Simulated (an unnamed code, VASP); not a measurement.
# Cross-check of Si91Ge23 (amorphous Si0.8Ge0.2) between VASP and the unnamed code, part 2 of 2

Aim: how closely do two programs agree when they are given the same cell, functional and k mesh? The structure shown is the start of the unnamed-code relaxation below; VASP solves that cell, so the two are compared at the walk's first step.

VASP 6.6.1 and the unnamed code.

So far. Step 6 (VASP: single point, PBE, start cell, pair 2): The run ends at a pressure of -4.10 GPa, with forces up to 0.32 eV/Å.

**7. Side by side**

Forces on 9 of the 114 atoms, those with the largest forces and the largest differences (eV/Å; atoms numbered as in POSCAR):

| atom | unnamed code x, y, z | VASP x, y, z |
| --- | --- | --- |
| Si11 | -0.081, 0.262, -0.158 | -0.080, 0.269, -0.161 |
| Si20 | 0.119, -0.212, -0.033 | 0.121, -0.215, -0.032 |
| Si27 | -0.139, -0.229, -0.073 | -0.138, -0.230, -0.074 |
| Si49 | 0.169, -0.073, 0.185 | 0.172, -0.071, 0.188 |
| Si56 | -0.148, 0.031, 0.240 | -0.153, 0.032, 0.244 |
| Si70 | 0.045, 0.188, 0.003 | 0.046, 0.197, 0.002 |
| Si74 | 0.002, 0.195, -0.166 | 0.004, 0.196, -0.171 |
| Si80 | -0.130, -0.122, -0.236 | -0.132, -0.122, -0.238 |
| Ge109 | -0.067, 0.038, -0.005 | -0.072, 0.037, -0.011 |

The forces differ by 2.4 meV/Å r.m.s., which is 2.6 % of the r.m.s. force of 0.093 eV/Å (both taken over all components).

**8. The unnamed code: relaxation, PBE**

The two programs are compared at the cell with which this relaxation starts, whose forces are those of its first step. The cell compared in this pair holds 2230.60 Å³, against 2515.36 Å³ for the pair before.

The structure compared here is the start of the unnamed-code relaxation; VASP solves that cell, so the two are compared at the walk's first step.

Contents of input.yaml:

```yaml
crystal:
  lattice:
    - [13.11481, -0.43672, -0.22787]
    - [-0.43672, 13.08707, 0.27323]
    - [-0.22787, 0.27323, 13.02007]
  atoms:
    - { symbol: Si, position: [0.79797, 0.74366, 0.64621] }
    - { symbol: Si, position: [0.6179, 0.01415, 0.15727] }
    - { symbol: Si, position: [0.85319, 0.85258, 0.7837] }
    - { symbol: Si, position: [0.79159, 0.48166, 0.50779] }
    - { symbol: Si, position: [0.46814, 0.65631, 0.58538] }
    - { symbol: Si, position: [0.27895, 0.3644, 0.18666] }
    - { symbol: Si, position: [0.79049, 0.34048, 0.24149] }
    - { symbol: Si, position: [0.65818, 0.35747, 0.47341] }
    - { symbol: Si, position: [0.08189, 0.71922, 0.6467] }
    - { symbol: Si, position: [0.29018, 0.58062, 0.79741] }
    - { symbol: Si, position: [0.35002, 0.21816, 0.1322] }
    - { symbol: Si, position: [0.28119, 0.7149, 0.04465] }
    - { symbol: Si, position: [0.38976, 0.50597, 0.16867] }
    - { symbol: Si, position: [0.04768, 0.06488, 0.89792] }
    - { symbol: Si, position: [0.93796, 0.12205, 0.30986] }
    - { symbol: Si, position: [0.03101, 0.06461, 0.59645] }
    - { symbol: Si, position: [0.01993, 0.37296, 0.11637] }
    - { symbol: Si, position: [0.76464, 0.64999, 0.89372] }
    - { symbol: Si, position: [0.93023, 0.29425, 0.98132] }
    - { symbol: Si, position: [0.12478, 0.78385, 0.05104] }
    - { symbol: Si, position: [0.07995, 0.50167, 0.4815] }
    - { symbol: Si, position: [0.75337, 0.80118, 0.39086] }
    - { symbol: Si, position: [0.27531, 0.20163, 0.57615] }
    - { symbol: Si, position: [0.06377, 0.33573, 0.43276] }
    - { symbol: Si, position: [0.04635, 0.63739, 0.99199] }
    - { symbol: Si, position: [0.29819, 0.65708, 0.62244] }
    - { symbol: Si, position: [0.92647, 0.84766, 0.41022] }
    - { symbol: Si, position: [0.23073, 0.44353, 0.70668] }
    - { symbol: Si, position: [0.40612, 0.83934, 0.00045] }
    - { symbol: Si, position: [0.1352, 0.29924, 0.75072] }
[... 78 atom lines left out ...]
    - { symbol: Ge, position: [0.7869, 0.51171, 0.01219] }
    - { symbol: Ge, position: [0.89688, 0.29594, 0.52981] }
    - { symbol: Ge, position: [0.50009, 0.70232, 0.25582] }
    - { symbol: Ge, position: [0.9497, 0.53421, 0.11011] }
    - { symbol: Ge, position: [0.93631, 0.08444, 0.7481] }
    - { symbol: Ge, position: [0.55435, 0.11215, 0.59755] }
kpoints:
  mp_grid: { grid: [1, 1, 1] }
hamiltonian:
  xc: pbe
scf:
  occupations: { method: gaussian, width: 0.05 }
output:
  forces: true
  eigenvalues: true
  stress: true
relax:
  f_tol: 0.05
  max_steps: 70
```

Started as:

```bash
> dft run input.yaml --threads 8 --pin off --max-ram 15872MiB --backend cpu --events-out ev --progress --plain --runs-dir out
```

Numbers of over 12 decimals in the logs are rounded to 6 here.

The program printed:

```text
[...]
Crystal: 114 atoms, lattice volume = 2230.605 Å³
Basis set: ecut = 420 eV, 43553 PW (Γ), exchange–correlation on 180×180×180 points (8 copies of the dense FFT grid, shifted against one another)
Bands: 457, of which v1, the nominal top of the filled ones, is band 343 counted from 1 (342 counted from 0)
Symmetry: 1 space group operations
[...]
k-points: 1
[...]
- { symbol: Ge, position: [0.619811, 0.283178, 0.634209] }
    - { symbol: Ge, position: [0.530225, 0.613559, 0.423610] }
    - { symbol: Ge, position: [0.143937, 0.988739, 0.202895] }
    - { symbol: Ge, position: [0.717463, 0.872488, 0.219630] }
    - { symbol: Ge, position: [0.300385, 0.159607, 0.400097] }
    - { symbol: Ge, position: [0.441565, 0.928953, 0.457905] }
[...]
- { symbol: Ge, position: [0.498654, 0.704427, 0.255454] }
    - { symbol: Ge, position: [0.951222, 0.532795, 0.111715] }
    - { symbol: Ge, position: [0.932425, 0.082755, 0.753342] }
    - { symbol: Ge, position: [0.552622, 0.110589, 0.598095] }
```

Elapsed: 95 s, on 8 threads of Arm Neoverse V1, shared host; peak memory 3.1 GiB.

**9. VASP: single point, PBE, start cell, pair 3**

The same cell, functional, mesh and smearing now go to VASP, with its own data sets.

Contents of INCAR:

```
SYSTEM = Si91Ge23
PREC = Accurate
ENCUT = 410
EDIFF = 1E-06
NELM = 120
ISMEAR = 0
SIGMA = 0.05
LREAL = Auto
ALGO = Normal
GGA = PE
NBANDS = 432
LORBIT = 11
LWAVE = .FALSE.
LCHARG = .FALSE.
ISIF = 2
LASPH = .TRUE.
GGA_COMPAT = .FALSE.
EFERMI = MIDGAP
NCORE = 4
```

Contents of POSCAR:

```
Si91Ge23
1.0
   13.1148100000     -0.4367200000     -0.2278700000
   -0.4367200000     13.0870700000      0.2732300000
   -0.2278700000      0.2732300000     13.0200700000
Si Ge
91 23
Direct
    0.7979699010      0.7436595461      0.6462133693
    0.6178980873      0.0141497099      0.1572675348
    0.8531897219      0.8525799806      0.7837028460
    0.7915907504      0.4816631809      0.5077910452
    0.4681436181      0.6563123050      0.5853771658
    0.2789498526      0.3643995510      0.1866579376
    0.7904896043      0.3404765657      0.2414887519
    0.6581786814      0.3574666031      0.4734082517
    0.0818891139      0.7192186968      0.6466975944
    0.2901815732      0.5806227670      0.7974135405
    0.3500163538      0.2181571720      0.1321998378
    0.2811923337      0.7148966605      0.0446498431
    0.3897578709      0.5059673334      0.1686679620
    0.0476821675      0.0648797613      0.8979166962
    0.9379631759      0.1220490527      0.3098590258
    0.0310130374      0.0646115701      0.5964494140
    0.0199312615      0.3729565706      0.1163694829
    0.7646405583      0.6499882523      0.8937234864
    0.9302320862      0.2942464948      0.9813215302
    0.1247791880      0.7838536477      0.0510412848
    0.0799483380      0.5016673051      0.4814987377
    0.7533664461      0.8011812203      0.3908629422
    0.2753103205      0.2016273626      0.5761523800
    0.0637701268      0.3357287726      0.4327626600
    0.0463527371      0.6373925672      0.9919921803
    0.2981892644      0.6570803009      0.6224401510
    0.9264692665      0.8476628415      0.4102211151
    0.2307336613      0.4435278849      0.7066776258
    0.4061179264      0.8393427963      0.0004461159
    0.1352020650      0.2992362519      0.7507216300
[... 78 atom lines left out ...]
    0.7869006675      0.5117130866      0.0121885434
    0.8968770990      0.2959427267      0.5298136610
    0.5000918848      0.7023193980      0.2558174579
    0.9496967009      0.5342117133      0.1101103697
    0.9363114453      0.0844423683      0.7480977522
    0.5543536591      0.1121510021      0.5975526668
```

Contents of KPOINTS:

```
Automatic mesh
0
Gamma
1 1 1
0 0 0
```

Potentials, in the order of the species: Si and Ge_d (PBE family, release 64).

Started as:

```bash
> mpirun -np 16 vasp_gam
```

The program printed:

```text
[... set-up lines as in an earlier step ...]
 entering main loop
       N       E                     dE             d eps       ncg     rms          rms(c)
DAV:   1     0.114529128181E+05    0.11453E+05   -0.21136E+05  1032   0.254E+03
DAV:   2     0.201323336275E+04   -0.94397E+04   -0.90784E+04   864   0.696E+02
DAV:   3    -0.246491732583E+03   -0.22597E+04   -0.20927E+04  1016   0.222E+02
DAV:   4    -0.561468937033E+03   -0.31498E+03   -0.30014E+03  1104   0.862E+01
[...]
DAV:  17    -0.566596490109E+03   -0.25704E-05   -0.26576E-06   816   0.982E-03    0.216E-03
DAV:  18    -0.566596491265E+03   -0.11562E-05   -0.19639E-06   728   0.338E-03    0.139E-03
DAV:  19    -0.566596491381E+03   -0.11545E-06   -0.37054E-07   560   0.236E-03
   1 F= -.56659649E+03 E0= -.56659643E+03  d E =-.120036E-03
```

Hardware: 16 MPI ranks of AMD EPYC 7R43 (Zen 3), shared host.

From OUTCAR (step 9):

```text
  FREE ENERGIE OF THE ION-ELECTRON SYSTEM (eV)
  ---------------------------------------------------
  free  energy   TOTEN  =      -566.5964913809 eV

  energy  without entropy=     -566.5963713452  energy(sigma->0) =     -566.59643136
```

The run ends at a pressure of 5.34 GPa, with forces up to 0.41 eV/Å.

**10. Side by side**

Forces on 10 of the 114 atoms, those with the largest forces and the largest differences (eV/Å; atoms numbered as in POSCAR):

| atom | unnamed code x, y, z | VASP x, y, z |
| --- | --- | --- |
| Si11 | 0.131, -0.299, 0.258 | 0.131, -0.290, 0.251 |
| Si27 | 0.173, 0.283, 0.078 | 0.171, 0.280, 0.077 |
| Si49 | -0.224, 0.078, -0.239 | -0.219, 0.081, -0.234 |
| Si50 | -0.190, 0.260, -0.193 | -0.187, 0.253, -0.192 |
| Si56 | 0.197, -0.055, -0.303 | 0.189, -0.057, -0.297 |
| Si70 | -0.059, -0.260, -0.005 | -0.059, -0.247, -0.004 |
| Si78 | 0.169, 0.137, -0.221 | 0.167, 0.132, -0.214 |
| Si80 | 0.165, 0.154, 0.310 | 0.163, 0.153, 0.307 |
| Ge95 | -0.181, 0.221, 0.028 | -0.176, 0.212, 0.033 |
| Ge100 | 0.136, -0.115, 0.217 | 0.128, -0.119, 0.209 |

The forces differ by 3.6 meV/Å r.m.s., which is 3.1 % of the r.m.s. force of 0.115 eV/Å (both taken over all components).

**11. What came out**

```json
{
  "r.m.s. force difference (single point, PBE, start cell, pair 1)": "2.6 meV/Å",
  "r.m.s. force difference (single point, PBE, start cell, pair 2)": "2.4 meV/Å",
  "r.m.s. force difference (single point, PBE, start cell, pair 3)": "3.6 meV/Å"
}
```

**Reading.** The r.m.s. force difference is 3.6 meV/Å (single point, PBE, start cell, pair 3), within the 12 meV/Å picked in this series as the mark of a large difference. 3 further pairs of this series are not shown here. How closely two codes agree says nothing of how well the functional describes the real material.

[Lines on the potential files, build, host, timing and source positions are cut from VASP's logs without a mark.]

[Logs are printed without paths, hosts, clocks, repeated set-up lines and the standing remarks that a program may print on its own settings, such as how far it seeks lower states.]

[Hosts, paths, dates, database ids (printed as entryN), source tags and the programs' standing remarks are cut or masked in the printed files.]

[VASP runs that did not converge can be left out without a line of their own.]
